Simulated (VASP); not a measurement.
Input:

```
HfO2
1.0
    0.00000     2.59080     2.59080
    2.59080     0.00000     2.59080
    2.59080     2.59080     0.00000
Hf O
1 2
Direct
  0.98649   0.01351   0.03281
  0.25000   0.25000   0.25000
  0.75000   0.75000   0.75000
```

Computed with PBE GGA, VASP's PBE PAW potentials (set 64) (plane waves; VASP). Numerical set-up: 520 eV cut-off, 6×6×6 Γ-centred mesh, Gaussian smearing of 0.050 eV, potentials Hf_pv O.

The ions are relaxed. Give the cell that the relaxation ends in.

```
HfO2
1.0
    0.00000     2.59080     2.59080
    2.59080     0.00000     2.59080
    2.59080     2.59080     0.00000
Hf O
1 2
Direct
  0.99566   0.00434   0.01085
  0.24542   0.25460   0.26097
  0.74540   0.75458   0.76099
```
Space group Fm-3m (225), at a tolerance of 0.03 Å.

How much energy does the relaxation gain?

The energy (σ→0) changes by -7.3 meV/atom, in 6 ionic steps.

The compound is HfO2 in the fluorite structure, the high-temperature cubic form, which is unstable at 0 K; the monoclinic form is the stable one. In the starting cell atoms are displaced from their ideal sites. This run relaxes the ions in a fixed cell. Symmetry was kept, so distortions that lower it aren't found.
